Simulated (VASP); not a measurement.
VASP ran on this input.

INCAR:
```
LASPH=.True.   ! aspherical one-centre terms
NELM=100
PREC=Accurate
SIGMA=0.1
ISMEAR=1   ! Methfessel-Paxton
ZAB_VDW=-1.8867
ALGO=Normal
NSW=30   ! most ionic steps
LCHARG=.False.
GGA=ML
IBRION=2
LREAL=.False.
SYSTEM=AlB2
AGGAC=0.0
ENCUT=520
EDIFF=1E-7
ISIF=4
LWAVE=.False.
LUSE_VDW=.True.
EDIFFG=-0.01   ! ionic stop
```

KPOINTS:
```
K-points
0
Gamma
 12 12 9
0 0 0
```

File POSCAR:
```
AlB2
1
    1.4771863177    -2.5585612962     0.0000000000
    1.4771863177     2.5585612962     0.0000000000
    0.0000000000     0.0000000000     3.2748743095
Al B
1 2
Direct
  0.0000000000   0.0000000000   0.0000000000
  0.3333330000   0.6666670000   0.5000000000
  0.6666670000   0.3333330000   0.5000000000
```

POTCAR, in this order: Al B (PBE.64 set). Program: vasp_std.

### Question
Translate this vdW-DF2 calculation to Quantum ESPRESSO's pw.x.

### Answer
One equivalent input (not run):
```
&CONTROL
  calculation = 'vc-relax'
  pseudo_dir = './pseudo'
  outdir = './out'
  tprnfor = .true.
  tstress = .true.
  nstep = 30
  forc_conv_thr = 0.00039
/
&SYSTEM
  ibrav = 0
  nat = 3
  ntyp = 2
  ecutwfc = 76
  occupations = 'smearing'
  smearing = 'methfessel-paxton'
  degauss = 0.00735
  input_dft = 'vdw-df2'
/
&ELECTRONS
  conv_thr = 7.3e-09
  electron_maxstep = 100
/
&IONS
/
&CELL
  cell_dofree = 'shape'
/
ATOMIC_SPECIES
  Al 26.982 Al.upf
  B 10.810 B.upf
CELL_PARAMETERS angstrom
     1.4771863   -2.5585613    0.0000000
     1.4771863    2.5585613    0.0000000
     0.0000000    0.0000000    3.2748743
ATOMIC_POSITIONS crystal
  Al   0.0000000  0.0000000  0.0000000
  B    0.3333330  0.6666670  0.5000000
  B    0.6666670  0.3333330  0.5000000
K_POINTS automatic
  12 12 9 0 0 0
```
The two are equivalent in intent, not identical: the potentials are each code's own (VASP's PAW set, PseudoDojo norm-conserving files in pw.x), so ENCUT and ecutwfc are chosen apart and not converted; conv_thr bounds pw.x's estimated SCF error, while EDIFF bounds the energy change between steps; forc_conv_thr acts on force components and is met together with etot_conv_thr.

The compound is AlB2 in the AlB2 type structure. This cell is one point of a volume scan, at 0.94 of the reference volume. Symmetry was kept, so distortions that lower it aren't found.
